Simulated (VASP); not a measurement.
Computed with PBE GGA, VASP's PBE PAW potentials (set 64) (plane waves; VASP).

VASP input:

**INCAR**
```
SYSTEM = Ru
PREC = Accurate
ENCUT = 480
EDIFF = 1E-7
NELM = 100
ALGO = Normal
LREAL = .FALSE.
LASPH = .TRUE.
ISMEAR = 1
SIGMA = 0.1
GGA = PE
LMAXMIX = 4
LWAVE = .FALSE.
LCHARG = .FALSE.
ISIF = 2
```

### KPOINTS
```
Automatic mesh
0
Gamma
  14 14 8
```

File POSCAR:
```
Ru
1
    1.3595950304    -2.3548878277     0.0000000000
    1.3595950304     2.3548878277     0.0000000000
    0.0000000000     0.0000000000     4.2855853732
Ru
2
Direct
  0.3333330000   0.6666670000   0.2500000000
  0.6666670000   0.3333330000   0.7149989472
```

POTCAR, in this order: Ru_pv (PBE.64 set). Program: vasp_std.

The run wrote:

**OSZICAR**
```
       N       E                     dE             d eps       ncg     rms          rms(c)
DAV:   1     0.275932135562E+03    0.27593E+03   -0.17372E+04  6056   0.163E+03
DAV:   2    -0.132153376840E+02   -0.28915E+03   -0.28374E+03  6386   0.482E+02
DAV:   3    -0.195871503752E+02   -0.63718E+01   -0.62224E+01  6308   0.773E+01
DAV:   4    -0.196496635753E+02   -0.62513E-01   -0.62274E-01  7450   0.688E+00
DAV:   5    -0.196506571875E+02   -0.99361E-03   -0.99353E-03  6514   0.770E-01    0.178E+01
DAV:   6    -0.184140271036E+02    0.12366E+01   -0.33170E+00  6098   0.191E+01    0.486E+00
DAV:   7    -0.183258685755E+02    0.88159E-01   -0.28370E-01  6204   0.504E+00    0.114E+00
DAV:   8    -0.183176630309E+02    0.82055E-02   -0.79142E-03  6172   0.109E+00    0.159E-01
DAV:   9    -0.183176877765E+02   -0.24746E-04   -0.51757E-04  8006   0.237E-01    0.470E-02
DAV:  10    -0.183177124572E+02   -0.24681E-04   -0.14749E-05  6918   0.412E-02    0.214E-02
DAV:  11    -0.183177123864E+02    0.70847E-07   -0.19428E-06  6952   0.161E-02    0.287E-03
DAV:  12    -0.183177117365E+02    0.64986E-06   -0.23406E-07  4584   0.421E-03    0.566E-04
DAV:  13    -0.183177116770E+02    0.59507E-07   -0.12653E-08  3088   0.130E-03
   1 F= -.18317712E+02 E0= -.18317371E+02  d E =-.102301E-02
```

### OUTCAR
```
------------------------ aborting loop because EDIFF is reached ----------------------------------------
  FORCE on cell =-STRESS in cart. coord.  units (eV):
  Direction    XX          YY          ZZ          XY          YZ          ZX
  --------------------------------------------------------------------------------------
  Total        0.4748321      0.4748321      1.7133998      0.0000000     -0.0000000     -0.0000000
  in kB       27.7223906     27.7223943    100.0343931      0.0000000     -0.0000000     -0.0000000
  external PRESSURE =      51.8263927 kB  Pullay stress =       0.0000000 kB
  volume of cell :       27.44
      direct lattice vectors                 reciprocal lattice vectors
     1.359595030 -2.354887828  0.000000000     0.367756566 -0.212324338  0.000000000
     1.359595030  2.354887828  0.000000000     0.367756566  0.212324338  0.000000000
     0.000000000  0.000000000  4.285585373     0.000000000  0.000000000  0.233340352
 POSITION                                       TOTAL-FORCE (eV/Angst)
 -----------------------------------------------------------------------------------
      1.35960      0.78496      1.07140         0.000000      0.000000     -2.001929
      1.35960     -0.78496      3.06419        -0.000000     -0.000000      2.001929
 -----------------------------------------------------------------------------------
    total drift:                                0.000000      0.000367      0.000015
  FREE ENERGIE OF THE ION-ELECTRON SYSTEM (eV)
  ---------------------------------------------------
  free  energy   TOTEN  =       -18.3177116770 eV

  energy  without entropy=      -18.3166886677  energy(sigma->0) =      -18.31737067
```
(Selected blocks of OUTCAR.)

The compound is Ru in the hcp structure. This cell was strained or had an atom moved on purpose.
